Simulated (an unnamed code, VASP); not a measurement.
# Hf2CF2: VASP beside the unnamed code

Aim: how closely do two programs agree when they are given the same cell, functional and k mesh? The cell is taken from a series of runs on this material, whose earlier steps may have relaxed, scaled, displaced or heated it; both programs get it as it stands.

Program: the unnamed code. Level of theory: plane waves, with VASP 6.6.1 beside it; PBE. Results are calculated unless marked as measured.

## Step 1: Set-up

The cell holds 5 atoms: 1 C, 2 Hf and 2 F. Cell: a = 3.275 Å, b = 3.275 Å, c = 33.200 Å, α = 90.0°, β = 90.0°, γ = 120.0°. Vacuum lies along c.

Structure file:

```xyz
5
Lattice="3.2752 0.0000 0.0000 -1.6376 2.8364 0.0000 0.0000 0.0000 33.2000" Properties=species:S:1:pos:R:3
C     0.0000    0.0000   10.0000
Hf    0.0000    1.8909   11.1997
Hf    1.6376    0.9455    8.8003
F     1.6376    0.9455   12.5516
F     0.0000    1.8909    7.4484
```

## Step 2: VASP: zone-centre phonons, PBE

Second derivatives magnify differences that forces hide, and they need a tight electronic threshold.

Lines of VASP's logs that name or quote its potential files are left out.

INCAR

```
SYSTEM = Hf2CF2
PREC = Accurate
ENCUT = 600
EDIFF = 1E-08
NELM = 120
ISMEAR = 1
SIGMA = 0.2
LREAL = .FALSE.
ALGO = Normal
GGA = PE
NBANDS = 25
LASPH = .TRUE.
LORBIT = 11
LWAVE = .FALSE.
LCHARG = .FALSE.
ISIF = 2
IBRION = 8
GGA_COMPAT = .FALSE.
NELMDL = -8
KPAR = 2
```

POSCAR

```
Hf2CF2
1.0
    3.2752131515      0.0000000000      0.0000000000
   -1.6376065758      2.8364177920      0.0000000000
    0.0000000000      0.0000000000     33.2000000000
C Hf F
1 2 2
Direct
    0.0000000000      0.0000000000      0.3012048193
    0.3333333333      0.6666666667      0.3373399612
    0.6666666667      0.3333333333      0.2650696774
    0.6666666667      0.3333333333      0.3780609713
    0.3333333333      0.6666666667      0.2243486672
```

KPOINTS

```
Automatic mesh
0
Gamma
12 12 1
0 0 0
```

The projector-augmented-wave data sets are C, Hf_pv and F (PBE family, release 64).

Launch:

```console
> mpirun -np 2 vasp_std
```

Numbers of over 12 decimals in the logs are rounded to 6 here.

What it wrote:

```text
[banner, memory and clock lines left out]
running    2 mpi-ranks, on    1 nodes
 distrk:  each k-point on    1 cores,    2 groups
 distr:  one band on    1 cores,    1 groups

 POSCAR found type information on POSCAR C HfF
 POSCAR found :  3 types and       5 ions
 LDA part: xc-table for (Slater+PW92), standard interpolation
 POSCAR, INCAR and KPOINTS ok, starting setup
 FFT: planning ... GRIDC
 FFT: planning ... GRID_SOFT
 FFT: planning ... GRID
 WAVECAR not read
 entering main loop
       N       E                     dE             d eps       ncg     rms          rms(c)
DAV:   1     0.298313991295E+03    0.29831E+03   -0.19564E+04  1182   0.132E+03
DAV:   2    -0.141900271618E+02   -0.31250E+03   -0.30788E+03  1302   0.295E+02
DAV:   3    -0.501295537542E+02   -0.35940E+02   -0.35764E+02  1194   0.967E+01
DAV:   4    -0.508222266787E+02   -0.69267E+00   -0.68984E+00  1260   0.151E+01
DAV:   5    -0.508374779953E+02   -0.15251E-01   -0.15232E-01  1244   0.209E+00
DAV:   6    -0.508380711817E+02   -0.59319E-03   -0.59306E-03  1292   0.406E-01
DAV:   7    -0.508380938543E+02   -0.22673E-04   -0.22671E-04  1252   0.763E-02
DAV:   8    -0.508380950095E+02   -0.11552E-05   -0.11548E-05  1308   0.173E-02    0.701E+01
DAV:   9    -0.439068952214E+02    0.69312E+01   -0.33810E+01  1081   0.280E+01    0.476E+01
DAV:  10    -0.438233624956E+02    0.83533E-01   -0.27938E+00  1251   0.112E+01    0.851E+00
DAV:  11    -0.437586831682E+02    0.64679E-01   -0.47134E-01  1249   0.407E+00    0.183E+00
DAV:  12    -0.437507067734E+02    0.79764E-02   -0.25043E-02  1315   0.110E+00    0.856E-01
DAV:  13    -0.437472693620E+02    0.34374E-02   -0.80564E-03  1299   0.558E-01    0.359E-01
DAV:  14    -0.437457609072E+02    0.15085E-02   -0.43797E-03  1299   0.312E-01    0.376E-01
[...]
DAV:  23    -0.437472638508E+02   -0.30234E-04   -0.14266E-06   987   0.324E-03    0.292E-03
DAV:  24    -0.437472655458E+02   -0.16950E-05   -0.27172E-08  1108   0.685E-04    0.232E-03
DAV:  25    -0.437472692866E+02   -0.37408E-05   -0.84560E-08   986   0.810E-04    0.589E-04
DAV:  26    -0.437472696739E+02   -0.38729E-06   -0.41856E-09  1011   0.238E-04    0.423E-04
DAV:  27    -0.437472699465E+02   -0.27264E-06   -0.20304E-09   883   0.174E-04    0.406E-05
DAV:  28    -0.437472699816E+02   -0.35056E-07    0.39479E-10   946   0.702E-05    0.349E-05
DAV:  29    -0.437472700068E+02   -0.25235E-07    0.58221E-10   850   0.541E-05    0.675E-06
DAV:  30    -0.437472700156E+02   -0.87562E-08    0.74566E-10   864   0.328E-05
   1 F= -.43747270E+02 E0= -.43746626E+02  d E =-.193207E-02
 Linear response reoptimize wavefunctions to high precision
DAV:   1    -0.437472700175E+02   -0.19763E-08    0.75330E-10   791   0.157E-05
DAV:   2    -0.437472700175E+02    0.25466E-10    0.77862E-10   747   0.586E-06
 Linear response DOF=           6
 Linear response progress:
  Degree of freedom:   1/  6
       N       E                     dE             d eps       ncg     rms          rms(c)
RMM:   1    -0.122191991440E+00   -0.12219E+00    0.79385E-02  4638   0.139E+00
RMM:   2    -0.120454692132E+00    0.17373E-02   -0.81768E-03  3723   0.279E-01    0.708E-01
RMM:   3    -0.120743463282E+00   -0.28877E-03   -0.15822E-03  3510   0.134E-01    0.418E-01
RMM:   4    -0.121955737272E+00   -0.12123E-02   -0.13595E-03  3571   0.134E-01    0.361E-02
RMM:   5    -0.121674069397E+00    0.28167E-03   -0.69261E-05  3612   0.311E-02    0.186E-02
RMM:   6    -0.121582081259E+00    0.91988E-04   -0.11936E-05  3860   0.127E-02    0.476E-03
RMM:   7    -0.121623062965E+00   -0.40982E-04   -0.15638E-06  3696   0.558E-03    0.359E-03
RMM:   8    -0.121616266188E+00    0.67968E-05   -0.33891E-07  3857   0.129E-03    0.249E-03
RMM:   9    -0.121615794597E+00    0.47159E-06   -0.44207E-08  3872   0.437E-04    0.127E-03
RMM:  10    -0.121613890956E+00    0.19036E-05   -0.82849E-08  3831   0.428E-04    0.718E-05
RMM:  11    -0.121613768386E+00    0.12257E-06   -0.25943E-08  4034   0.118E-04    0.662E-05
RMM:  12    -0.121613854761E+00   -0.86375E-07   -0.13908E-08  3981   0.568E-05    0.261E-05
RMM:  13    -0.121613929122E+00   -0.74361E-07   -0.46504E-08  4024   0.399E-05    0.172E-05
[...]
RMM:  13    -0.207233513148E+00   -0.73429E-06   -0.27564E-06  7248   0.283E-04    0.262E-04
RMM:  14    -0.207233305580E+00    0.20757E-06   -0.16563E-06  7324   0.171E-04    0.613E-05
RMM:  15    -0.207233277713E+00    0.27867E-07   -0.10808E-06  8106   0.121E-04    0.133E-05
RMM:  16    -0.207233260427E+00    0.17286E-07   -0.78363E-07  8137   0.997E-05    0.110E-05
RMM:  17    -0.207233274255E+00   -0.13828E-07   -0.51711E-07  7841   0.884E-05    0.120E-05
RMM:  18    -0.207233280320E+00   -0.60647E-08   -0.36731E-07  7623   0.817E-05    0.106E-05
RMM:  19    -0.207233291112E+00   -0.10792E-07   -0.23693E-07  7445   0.767E-05    0.561E-06
RMM:  20    -0.207233297026E+00   -0.59134E-08   -0.16801E-07  7437   0.737E-05    0.413E-06
RMM:  21    -0.207233307562E+00   -0.10536E-07   -0.11549E-07  7560   0.722E-05    0.106E-06
RMM:  22    -0.207233312669E+00   -0.51068E-08   -0.85880E-08  7204   0.708E-05    0.733E-07
 first order change of Fermi-energy  -0.14304E-03
 force on displaced ion       2 direction 1 : -11.057  -0.023   0.006
 Linear response progress:
  Degree of freedom:   4/  6
       N       E                     dE             d eps       ncg     rms          rms(c)
RMM:   1    -0.293610378537E+00   -0.29361E+00    0.35572E+00  1117   0.953E+00
RMM:   2    -0.290825100699E+00    0.27853E-02   -0.48467E-02  1430   0.115E+00    0.727E-01
RMM:   3    -0.290507084932E+00    0.31802E-03   -0.24331E-03  1667   0.197E-01    0.530E-01
RMM:   4    -0.290209078618E+00    0.29801E-03   -0.85878E-04  1821   0.125E-01    0.259E-01
RMM:   5    -0.290083411971E+00    0.12567E-03   -0.10133E-04  1925   0.642E-02    0.411E-02
RMM:   6    -0.290111296460E+00   -0.27884E-04   -0.17858E-04  1799   0.342E-02    0.328E-02
RMM:   7    -0.290115012006E+00   -0.37155E-05    0.29821E-05  1995   0.114E-02    0.221E-02
RMM:   8    -0.290137881958E+00   -0.22870E-04   -0.16962E-05  1899   0.681E-03    0.628E-03
RMM:   9    -0.290137875293E+00    0.66648E-08    0.13240E-05  1831   0.432E-03    0.212E-03
RMM:  10    -0.290147194362E+00   -0.93191E-05   -0.26326E-05  1858   0.489E-03    0.216E-03
RMM:  11    -0.290148989841E+00   -0.17955E-05   -0.69811E-06  1778   0.241E-03    0.171E-03
RMM:  12    -0.290157380192E+00   -0.83904E-05   -0.50353E-05  1788   0.331E-03    0.513E-04
RMM:  13    -0.290152180706E+00    0.51995E-05    0.23221E-06  1843   0.105E-03    0.726E-04
RMM:  14    -0.290152438989E+00   -0.25828E-06   -0.12462E-06  1819   0.832E-04    0.147E-04
[...]
RMM:  38    -0.290152591679E+00   -0.31181E-09    0.37227E-07  1742   0.606E-05    0.394E-07
RMM:  39    -0.290152591705E+00   -0.26098E-10    0.36887E-07  1749   0.607E-05    0.221E-07
RMM:  40    -0.290152592739E+00   -0.10338E-08    0.39056E-07  1745   0.606E-05    0.436E-07
RMM:  41    -0.290152591760E+00    0.97852E-09    0.38212E-07  1747   0.607E-05    0.312E-07
RMM:  42    -0.290152590967E+00    0.79296E-09    0.39950E-07  1749   0.606E-05    0.478E-07
RMM:  43    -0.290152592130E+00   -0.11628E-08    0.39586E-07  1748   0.607E-05    0.366E-07
RMM:  44    -0.290152591870E+00    0.25956E-09    0.41266E-07  1736   0.606E-05    0.504E-07
RMM:  45    -0.290152591095E+00    0.77498E-09    0.40805E-07  1739   0.607E-05    0.431E-07
 first order change of Fermi-energy   0.50474E+01
 force on displaced ion       2 direction 3 :   0.000   0.000 -24.512
 Linear response progress:
  Degree of freedom:   5/  6
       N       E                     dE             d eps       ncg     rms          rms(c)
RMM:   1    -0.541958235474E+00   -0.54196E+00    0.55452E-01  7189   0.377E+00
RMM:   2    -0.524791544996E+00    0.17167E-01   -0.26551E-02  5433   0.946E-01    0.307E-01
RMM:   3    -0.526280697769E+00   -0.14892E-02   -0.14402E-03  6510   0.165E-01    0.231E-01
RMM:   4    -0.528305101914E+00   -0.20244E-02   -0.35059E-04  5986   0.104E-01    0.214E-02
RMM:   5    -0.527963386520E+00    0.34172E-03   -0.34338E-05  6254   0.240E-02    0.224E-02
RMM:   6    -0.527913573124E+00    0.49813E-04   -0.25675E-06  6737   0.745E-03    0.150E-02
RMM:   7    -0.527927402587E+00   -0.13829E-04   -0.18964E-07  6762   0.256E-03    0.587E-03
RMM:   8    -0.527938811741E+00   -0.11409E-04    0.54889E-08  6759   0.140E-03    0.783E-04
RMM:   9    -0.527941362293E+00   -0.25506E-05    0.30838E-07  6928   0.428E-04    0.207E-04
RMM:  10    -0.527942964818E+00   -0.16025E-05    0.80964E-08  6483   0.233E-04    0.692E-05
RMM:  11    -0.527943030692E+00   -0.65874E-07    0.11724E-07  7157   0.113E-04    0.195E-05
RMM:  12    -0.527942895828E+00    0.13486E-06    0.81933E-08  6902   0.769E-05    0.637E-06
RMM:  13    -0.527942972876E+00   -0.77048E-07    0.92250E-09  7066   0.610E-05    0.608E-06
RMM:  14    -0.527942979922E+00   -0.70457E-08    0.14137E-08  6623   0.566E-05    0.728E-07
 first order change of Fermi-energy   0.87932E-04
 force on displaced ion       4 direction 1 :  -2.526   0.000  -0.007
 Linear response progress:
  Degree of freedom:   6/  6
       N       E                     dE             d eps       ncg     rms          rms(c)
RMM:   1    -0.586843170714E+00   -0.58684E+00    0.54181E-01  1831   0.377E+00
RMM:   2    -0.567159998418E+00    0.19683E-01   -0.26037E-02  1422   0.958E-01    0.313E-01
RMM:   3    -0.568218280834E+00   -0.10583E-02   -0.15574E-03  1661   0.182E-01    0.250E-01
RMM:   4    -0.569316082810E+00   -0.10978E-02   -0.61145E-04  1587   0.110E-01    0.423E-02
RMM:   5    -0.569334754353E+00   -0.18672E-04   -0.76170E-05  1642   0.375E-02    0.405E-02
RMM:   6    -0.569226093310E+00    0.10866E-03   -0.50108E-07  1666   0.968E-03    0.274E-02
RMM:   7    -0.569005193307E+00    0.22090E-03    0.13985E-07  1680   0.128E-02    0.428E-03
RMM:   8    -0.569013631699E+00   -0.84384E-05    0.10716E-06  1609   0.438E-03    0.227E-03
RMM:   9    -0.568979221416E+00    0.34410E-04   -0.71715E-08  1688   0.521E-03    0.208E-03
RMM:  10    -0.568951123485E+00    0.28098E-04    0.18462E-06  1614   0.319E-03    0.968E-04
RMM:  11    -0.568934118636E+00    0.17005E-04    0.17012E-06  1626   0.258E-03    0.814E-04
RMM:  12    -0.568917600340E+00    0.16518E-04    0.23167E-06  1779   0.204E-03    0.427E-04
RMM:  13    -0.568914227256E+00    0.33731E-05    0.26643E-06  1759   0.952E-04    0.215E-04
RMM:  14    -0.568912353770E+00    0.18735E-05    0.26578E-06  1749   0.732E-04    0.115E-04
[...]
RMM:  21    -0.568910960146E+00    0.66591E-08    0.23908E-06  1685   0.814E-05    0.182E-06
RMM:  22    -0.568910954806E+00    0.53404E-08    0.23795E-06  1674   0.784E-05    0.155E-06
RMM:  23    -0.568910958449E+00   -0.36437E-08    0.22351E-06  1656   0.701E-05    0.950E-07
RMM:  24    -0.568910958753E+00   -0.30394E-09    0.21606E-06  1683   0.699E-05    0.452E-07
RMM:  25    -0.568910959040E+00   -0.28658E-09    0.21539E-06  1567   0.674E-05    0.288E-07
RMM:  26    -0.568910959215E+00   -0.17512E-09    0.21148E-06  1563   0.671E-05    0.122E-07
RMM:  27    -0.568910959586E+00   -0.37065E-09    0.21210E-06  1621   0.670E-05    0.105E-07
RMM:  28    -0.568910959507E+00    0.78738E-10    0.21512E-06  1522   0.668E-05    0.841E-08
 first order change of Fermi-energy  -0.31777E+01
 force on displaced ion       4 direction 3 :   0.000   0.000  -9.209
 Linear response finished
```

Hardware: 2 MPI ranks of Intel Xeon Platinum 8488C (Sapphire Rapids), shared host.

[end of part 1 of 2]

[Lines on the potential files, build, host, timing and source positions are cut from VASP's logs without a mark.]

[Logs are printed without paths, hosts, clocks, repeated set-up lines and the standing remarks that a program may print on its own settings, such as how far it seeks lower states.]

[Hosts, paths, dates, database ids (printed as entryN), source tags and the programs' standing remarks are cut or masked in the printed files.]

[VASP runs that did not converge can be left out without a line of their own.]
